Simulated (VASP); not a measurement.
Set up this calculation in VASP 6.6.1, as the native input.

```
Task                   : relaxation of the atoms
Functional             : PBE
Potentials or basis    : VASP PAW PBE potentials, release 64 (Mg, O, Cu)
Cutoff                 : 520 eV
k mesh                 : 14 × 14 × 1
Occupations            : methfessel-paxton, width 0.2 eV
Spin                   : no spin polarisation
Further INCAR settings : ALGO = Normal; EDIFF = 1e-06; IBRION = 2; EDIFFG = -0.01; NSW = 40
```

The structure of Mg5Cu6O5 lies in POSCAR:

```
Mg5Cu6O5
1.0
    3.0078079454      0.0000000000      0.0000000000
    0.0000000000      3.0078079454      0.0000000000
    0.0000000000      0.0000000000     33.3070000000
Mg O Cu
5 5 6
Direct
    0.0000000000      0.0000000000      0.3722941123
    0.5000000000      0.5000000000      0.4361498002
    0.0000000000      0.0000000000      0.5000054880
    0.5000000000      0.5000000000      0.5638611759
    0.0000000000      0.0000000000      0.6277168637
    0.5000000000      0.5000000000      0.3722941123
    1.0000000000      1.0000000000      0.4361498002
    0.5000000000      0.5000000000      0.5000054880
    1.0000000000      1.0000000000      0.5638611759
    0.5000000000      0.5000000000      0.6277168637
    0.5000000000      0.5000000000      0.6937690449
    1.0000000000      1.0000000000      0.7343010652
    0.5000000000      0.5000000000      0.7748330855
    0.5000000000      0.5000000000      0.3062419311
    1.0000000000      1.0000000000      0.2657099108
    0.5000000000      0.5000000000      0.2251778905
```

The cell was built by a generator and needn't be a form met in nature.

One way to write it, as run:

INCAR

```
SYSTEM = Mg5Cu6O5
PREC = Accurate ; ENCUT = 520
EDIFF = 1E-6 ; ISMEAR = 1
SIGMA = 0.2 ; LREAL = .False.
LASPH = .True. ; NELM = 80
ALGO = Normal ; ISIF = 2
LWAVE = .False. ; LCHARG = .False.
GGA = PE ; IBRION = 2
NSW = 40 ; EDIFFG = -0.01
KPAR = 8
```

KPOINTS

```
regular mesh
0
Gamma
  14 14 1
  0 0 0
```

Potentials or basis: VASP PAW PBE potentials, release 64 (Mg, O, Cu).

The run is started by

```bash
$ cat potpaw_PBE.64/Mg/POTCAR potpaw_PBE.64/O/POTCAR potpaw_PBE.64/Cu/POTCAR > POTCAR
$ mpirun -np 8 vasp_std > vasp.out
```

It gave:

| Property | Result |
| --- | --- |
| Energy gained by relaxing | 2.9 meV/atom |
| Ionic steps | 37 |
| Largest force after relaxing | 0.010 eV/Å |
| Band gap on the k mesh | none (metal or under the smearing width) |

Caveat: the run has no spin polarisation; semilocal functionals often make such compounds metallic where correlation or magnetic order opens a gap, which also shifts bond lengths.

Run time: 43 min on 8 MPI ranks on Intel(R) Xeon(R) Platinum 8488C (Sapphire Rapids) (shared host), peak memory 0.76 GiB a rank.
